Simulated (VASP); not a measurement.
Method: PBE GGA, VASP's PBE PAW potentials (set 64) (plane waves; VASP).

VASP ran on this input.

File KPOINTS:
```
Automatic mesh
0
Gamma
4 4 1
0 0 0
```

INCAR:
```
ALGO=Normal
DIPOL=0.5 0.5 0.5
EDIFF=1E-5
EDIFFG=-0.03
ENCUT=450
GGA=PE
IBRION=2
IDIPOL=3
ISIF=2
ISMEAR=0
LASPH=.TRUE.
LCHARG=.FALSE.
LDIPOL=.TRUE.
LMAXMIX=4
LREAL=Auto
LWAVE=.TRUE.
NELM=100
NELMIN=4
NSW=120
PREC=Normal
SIGMA=0.05
SYSTEM=ZnO(110) slab
```

File POSCAR:
```
ZnO(110) slab
1.0
  5.3007135617   0.0000000000   0.0000000000
  0.0000000000   5.6943576614   0.0000000000
  0.0000000000   0.0000000000  25.0366364843
Zn O
12 12
Cartesian
  0.1022346621   5.0496171374  16.4296076053
  2.7525914429   3.4919193547  16.4296076053
  5.2837998074   2.3899252656  15.0668164802
  2.6334430265   0.4572535651  15.0668164802
  0.0009103562   5.2315914228  13.3515105299
  2.6512671371   3.3099450693  13.3515105299
  0.0009103562   2.3844125921  11.6851259544
  2.6512671371   0.4627662386  11.6851259544
  5.2837998074   5.2371040963   9.9698200041
  2.6334430265   3.3044323958   9.9698200041
  0.1022346621   2.2024383067   8.6070288790
  2.7525914429   0.6447405240   8.6070288790
  1.9727731842   5.2267740651  16.6622597662
  4.6231299650   3.3147624270  16.6622597662
  1.9963364568   2.3539183542  15.0229891846
  4.6466932376   0.4932604765  15.0229891846
  2.0192768372   5.2244625642  13.3517332458
  4.6696336181   3.3170739279  13.3517332458
  2.0192768372   2.3772837335  11.6849032385
  4.6696336181   0.4698950972  11.6849032385
  1.9963364568   5.2010971849  10.0136472997
  4.6466932376   3.3404393072  10.0136472997
  1.9727731842   2.3795952344   8.3743767181
  4.6231299650   0.4675835963   8.3743767181
```

POTCAR, in this order: Zn O (PBE.64 set). Program: vasp_std.

The resulting files:

File OSZICAR:
```
...
DAV:   3    -0.103851846343E+03    0.16555E-03   -0.21863E-03  2796   0.445E-01    0.146E-01
DAV:   4    -0.103851677466E+03    0.16888E-03   -0.42524E-04  3004   0.302E-01    0.797E-02
DAV:   5    -0.103851667773E+03    0.96929E-05   -0.57281E-04  2636   0.111E-01    0.217E-02
DAV:   6    -0.103851670659E+03   -0.28858E-05   -0.15380E-04  2972   0.116E-01    0.153E-02
DAV:   7    -0.103851673916E+03   -0.32573E-05   -0.13171E-05  1604   0.322E-02
   4 F= -.10385167E+03 E0= -.10385167E+03  d E =-.123774E-01
       N       E                     dE             d eps       ncg     rms          rms(c)
DAV:   1    -0.103844237246E+03    0.74334E-02   -0.10661E+01  2338   0.109E+01    0.443E-01
DAV:   2    -0.103861037395E+03   -0.16800E-01   -0.17847E-01  2594   0.163E+00    0.267E-01
DAV:   3    -0.103860745765E+03    0.29163E-03   -0.35661E-03  2828   0.559E-01    0.190E-01
DAV:   4    -0.103860451472E+03    0.29429E-03   -0.72933E-04  3042   0.402E-01    0.101E-01
DAV:   5    -0.103860441674E+03    0.97978E-05   -0.98582E-04  2652   0.143E-01    0.293E-02
DAV:   6    -0.103860443693E+03   -0.20191E-05   -0.24548E-04  2924   0.135E-01    0.209E-02
DAV:   7    -0.103860445676E+03   -0.19828E-05   -0.17577E-05  1594   0.457E-02
   5 F= -.10386045E+03 E0= -.10386045E+03  d E =-.211492E-01
       N       E                     dE             d eps       ncg     rms          rms(c)
DAV:   1    -0.103857714998E+03    0.27287E-02   -0.25899E+00  2338   0.536E+00    0.220E-01
DAV:   2    -0.103861809092E+03   -0.40941E-02   -0.43459E-02  2596   0.815E-01    0.133E-01
DAV:   3    -0.103861739780E+03    0.69312E-04   -0.89373E-04  2828   0.281E-01    0.937E-02
DAV:   4    -0.103861670978E+03    0.68803E-04   -0.17404E-04  3012   0.199E-01    0.503E-02
DAV:   5    -0.103861672079E+03   -0.11010E-05   -0.24078E-04  2602   0.700E-02    0.143E-02
DAV:   6    -0.103861674000E+03   -0.19210E-05   -0.60906E-05  2340   0.778E-02
   6 F= -.10386167E+03 E0= -.10386167E+03  d E =-.223775E-01
       N       E                     dE             d eps       ncg     rms          rms(c)
DAV:   1    -0.103859713547E+03    0.19585E-02   -0.59121E+00  2354   0.807E+00    0.367E-01
DAV:   2    -0.103870830656E+03   -0.11117E-01   -0.11748E-01  2552   0.133E+00    0.209E-01
DAV:   3    -0.103870705471E+03    0.12518E-03   -0.26265E-03  2828   0.439E-01    0.164E-01
DAV:   4    -0.103870554566E+03    0.15091E-03   -0.36307E-04  3017   0.315E-01    0.906E-02
DAV:   5    -0.103870528377E+03    0.26189E-04   -0.55618E-04  2593   0.101E-01    0.264E-02
DAV:   6    -0.103870533795E+03   -0.54179E-05   -0.21922E-04  2892   0.170E-01    0.151E-02
DAV:   7    -0.103870535740E+03   -0.19452E-05   -0.13793E-05  1503   0.277E-02
   7 F= -.10387054E+03 E0= -.10387054E+03  d E =-.886174E-02
       N       E                     dE             d eps       ncg     rms          rms(c)
DAV:   1    -0.103867747995E+03    0.27858E-02   -0.30500E+00  2354   0.580E+00    0.263E-01
DAV:   2    -0.103873473957E+03   -0.57260E-02   -0.60491E-02  2560   0.944E-01    0.149E-01
DAV:   3    -0.103873408183E+03    0.65774E-04   -0.13193E-03  2820   0.301E-01    0.117E-01
DAV:   4    -0.103873330570E+03    0.77613E-04   -0.18434E-04  3025   0.233E-01    0.636E-02
DAV:   5    -0.103873320423E+03    0.10147E-04   -0.28476E-04  2561   0.724E-02    0.198E-02
DAV:   6    -0.103873323198E+03   -0.27750E-05   -0.11648E-04  2796   0.136E-01    0.107E-02
DAV:   7    -0.103873325188E+03   -0.19905E-05   -0.90002E-06  1497   0.185E-02
   8 F= -.10387333E+03 E0= -.10387333E+03  d E =-.116512E-01
       N       E                     dE             d eps       ncg     rms          rms(c)
DAV:   1    -0.103872730812E+03    0.59239E-03   -0.47290E-01  2346   0.228E+00    0.104E-01
DAV:   2    -0.103873617237E+03   -0.88643E-03   -0.93649E-03  2547   0.368E-01    0.583E-02
DAV:   3    -0.103873608099E+03    0.91385E-05   -0.19900E-04  2796   0.114E-01    0.456E-02
DAV:   4    -0.103873596400E+03    0.11699E-04   -0.21367E-05  1586   0.939E-02    0.245E-02
DAV:   5    -0.103873597400E+03   -0.99944E-06   -0.66597E-05  2186   0.339E-02
   9 F= -.10387360E+03 E0= -.10387360E+03  d E =-.119234E-01
       N       E                     dE             d eps       ncg     rms          rms(c)
DAV:   1    -0.103874721798E+03   -0.11254E-02   -0.12198E+00  2346   0.359E+00    0.134E-01
DAV:   2    -0.103876099305E+03   -0.13775E-02   -0.14842E-02  2580   0.549E-01    0.858E-02
DAV:   3    -0.103876095744E+03    0.35611E-05   -0.52755E-04  2764   0.240E-01    0.600E-02
DAV:   4    -0.103876081321E+03    0.14422E-04   -0.69091E-05  2692   0.117E-01    0.350E-02
DAV:   5    -0.103876080466E+03    0.85592E-06   -0.72002E-05  2467   0.638E-02
  10 F= -.10387608E+03 E0= -.10387608E+03  d E =-.248307E-02
       N       E                     dE             d eps       ncg     rms          rms(c)
DAV:   1    -0.103875609208E+03    0.47211E-03   -0.24926E+00  2346   0.514E+00    0.193E-01
DAV:   2    -0.103878425921E+03   -0.28167E-02   -0.30331E-02  2586   0.792E-01    0.121E-01
DAV:   3    -0.103878423728E+03    0.21927E-05   -0.11385E-03  2764   0.348E-01    0.867E-02
DAV:   4    -0.103878393136E+03    0.30592E-04   -0.14392E-04  2873   0.174E-01    0.508E-02
DAV:   5    -0.103878388235E+03    0.49007E-05   -0.14452E-04  2724   0.907E-02    0.107E-02
DAV:   6    -0.103878397615E+03   -0.93800E-05   -0.10017E-04  2540   0.753E-02    0.132E-02
DAV:   7    -0.103878398298E+03   -0.68262E-06   -0.45271E-06  1473   0.259E-02
  11 F= -.10387840E+03 E0= -.10387840E+03  d E =-.480090E-02
       N       E                     dE             d eps       ncg     rms          rms(c)
DAV:   1    -0.103866997873E+03    0.11400E-01   -0.99734E+00  2346   0.103E+01    0.383E-01
DAV:   2    -0.103878281149E+03   -0.11283E-01   -0.12150E-01  2603   0.158E+00    0.239E-01
DAV:   3    -0.103878272044E+03    0.91048E-05   -0.44989E-03  2756   0.697E-01    0.174E-01
DAV:   4    -0.103878140509E+03    0.13153E-03   -0.58451E-04  2929   0.334E-01    0.103E-01
DAV:   5    -0.103878104904E+03    0.35606E-04   -0.59531E-04  2870   0.182E-01    0.211E-02
DAV:   6    -0.103878137569E+03   -0.32665E-04   -0.38454E-04  2596   0.141E-01    0.260E-02
DAV:   7    -0.103878138464E+03   -0.89571E-06   -0.16393E-05  1585   0.494E-02
  12 F= -.10387814E+03 E0= -.10387814E+03  d E =-.454106E-02
       N       E                     dE             d eps       ncg     rms          rms(c)
DAV:   1    -0.103875820761E+03    0.23168E-02   -0.30015E+00  2346   0.564E+00    0.201E-01
DAV:   2    -0.103879146168E+03   -0.33254E-02   -0.35663E-02  2561   0.846E-01    0.140E-01
DAV:   3    -0.103879135678E+03    0.10489E-04   -0.12834E-03  2740   0.349E-01    0.963E-02
DAV:   4    -0.103879094479E+03    0.41199E-04   -0.16201E-04  2879   0.192E-01    0.564E-02
DAV:   5    -0.103879090672E+03    0.38077E-05   -0.18303E-04  2546   0.875E-02    0.121E-02
DAV:   6    -0.103879099542E+03   -0.88701E-05   -0.98272E-05  2604   0.713E-02
  13 F= -.10387910E+03 E0= -.10387910E+03  d E =-.550214E-02
       N       E                     dE             d eps       ncg     rms          rms(c)
DAV:   1    -0.103877814847E+03    0.12758E-02   -0.28659E+00  2354   0.555E+00    0.222E-01
DAV:   2    -0.103881249587E+03   -0.34347E-02   -0.37152E-02  2578   0.887E-01    0.169E-01
DAV:   3    -0.103881292872E+03   -0.43284E-04   -0.17619E-03  2740   0.349E-01    0.101E-01
DAV:   4    -0.103881244004E+03    0.48868E-04   -0.20762E-04  3012   0.328E-01    0.649E-02
DAV:   5    -0.103881248862E+03   -0.48586E-05   -0.23339E-04  3020   0.913E-02    0.266E-02
DAV:   6    -0.103881252906E+03   -0.40440E-05   -0.14948E-04  2811   0.145E-01    0.120E-02
DAV:   7    -0.103881253770E+03   -0.86340E-06   -0.13619E-05  1460   0.266E-02
  14 F= -.10388125E+03 E0= -.10388125E+03  d E =-.215423E-02
```

File OUTCAR:
```
------------------------ aborting loop because EDIFF is reached ----------------------------------------
  FORCE on cell =-STRESS in cart. coord.  units (eV):
  Direction    XX          YY          ZZ          XY          YZ          ZX
  --------------------------------------------------------------------------------------
  Total        1.6945253     -0.0526133     -2.3348576      0.0000000      0.0000000      0.0000000
  in kB        3.5925562     -0.1115452     -4.9501223      0.0000000      0.0000000      0.0000000
  external PRESSURE =      -0.4897038 kB  Pullay stress =       0.0000000 kB
  volume of cell :      755.71
      direct lattice vectors                 reciprocal lattice vectors
     5.300713562  0.000000000  0.000000000     0.188653846  0.000000000  0.000000000
     0.000000000  5.694357661  0.000000000     0.000000000  0.175612432  0.000000000
     0.000000000  0.000000000 25.036636484     0.000000000  0.000000000  0.039941467
 POSITION                                       TOTAL-FORCE (eV/Angst)
 -----------------------------------------------------------------------------------
      0.13003      4.99204     16.38004         0.004128      0.011297      0.005513
      2.78038      3.54949     16.38004         0.004128     -0.011297      0.005513
      5.28643      2.33883     15.04782         0.002924      0.002060     -0.016750
      2.63607      0.50835     15.04782         0.002924     -0.002060     -0.016750
      5.28835      5.21481     13.30710        -0.017150     -0.014171      0.011507
      2.63799      3.32673     13.30710        -0.017150      0.014171      0.011507
      5.28835      2.36763     11.72953        -0.017150     -0.014171     -0.011507
      2.63799      0.47955     11.72953        -0.017150      0.014171     -0.011507
      5.28643      5.18601      9.98881         0.002924      0.002060      0.016750
      2.63607      3.35552      9.98881         0.002924     -0.002060      0.016750
      0.13003      2.14486      8.65659         0.004128      0.011297     -0.005513
      2.78038      0.70232      8.65659         0.004128     -0.011297     -0.005513
      1.98062      5.25385     16.64204         0.000029     -0.004115     -0.006603
      4.63098      3.28769     16.64204         0.000029      0.004115     -0.006603
      1.99248      2.38891     14.98519         0.000624      0.026792      0.000933
      4.64284      0.45827     14.98519         0.000624     -0.026792      0.000933
      1.99813      5.23035     13.36283         0.009444      0.006432     -0.016491
      4.64849      3.31118     13.36283         0.009444     -0.006432     -0.016491
      1.99813      2.38317     11.67381         0.009444      0.006432      0.016491
      4.64849      0.46401     11.67381         0.009444     -0.006432      0.016491
      1.99248      5.23609     10.05145         0.000624      0.026792     -0.000933
      4.64284      3.30545     10.05145         0.000624     -0.026792     -0.000933
      1.98062      2.40667      8.39459         0.000029     -0.004115      0.006603
      4.63098      0.44051      8.39459         0.000029      0.004115      0.006603
 -----------------------------------------------------------------------------------
    total drift:                               -0.040585     -0.000000     -0.000265
  FREE ENERGIE OF THE ION-ELECTRON SYSTEM (eV)
  ---------------------------------------------------
  free  energy   TOTEN  =      -103.8812537697 eV

  energy  without entropy=     -103.8812537697  energy(sigma->0) =     -103.88125377

 reached required accuracy - stopping structural energy minimisation
```
(Selected blocks of OUTCAR.)

File CONTCAR:
```
ZnO(110) slab
   1.00000000000000
     5.3007135617000003    0.0000000000000000    0.0000000000000000
     0.0000000000000000    5.6943576613999998    0.0000000000000000
     0.0000000000000000    0.0000000000000000   25.0366364843000007
  Zn              O
    12    12
Direct
     0.0245300175085200    0.8766646052856767    0.6542429435048042
     0.5245300175085199    0.6233353947143233    0.6542429435048042
     0.9973053103592461    0.4107281194766664    0.6010321027264867
     0.4973053103592462    0.0892718805233336    0.6010321027264867
     0.9976675824790308    0.9157855291366983    0.5315051867187848
     0.4976675824790309    0.5842144708633017    0.5315051867187848
     0.9976675824790308    0.4157855291366982    0.4684948132812153
     0.4976675824790309    0.0842144708633018    0.4684948132812153
     0.9973053103592461    0.9107281194766665    0.3989678972735135
     0.4973053103592462    0.5892718805233335    0.3989678972735135
     0.0245300175085200    0.3766646052856765    0.3457570564951957
     0.5245300175085199    0.1233353947143234    0.3457570564951957
     0.3736514938293141    0.9226410060339000    0.6647075602295923
     0.8736514938293140    0.5773589939661000    0.6647075602295923
     0.3758897948486736    0.4195220500642560    0.5985304552491960
     0.8758897948486731    0.0804779499357439    0.5985304552491960
     0.3769558010752180    0.9185148961156265    0.5337309660551699
     0.8769558010752180    0.5814851038843735    0.5337309660551699
     0.3769558010752180    0.4185148961156266    0.4662690339448300
     0.8769558010752180    0.0814851038843735    0.4662690339448300
     0.3758897948486736    0.9195220500642560    0.4014695447508040
     0.8758897948486731    0.5804779499357440    0.4014695447508040
     0.3736514938293141    0.4226410060338999    0.3352924397704076
     0.8736514938293140    0.0773589939661001    0.3352924397704076
```

At this cut-off the stress carries a Pulay error, which pulls relaxed volumes low.

The cell is a thin slab with vacuum, built from ZnO (wurtzite): (110) face.
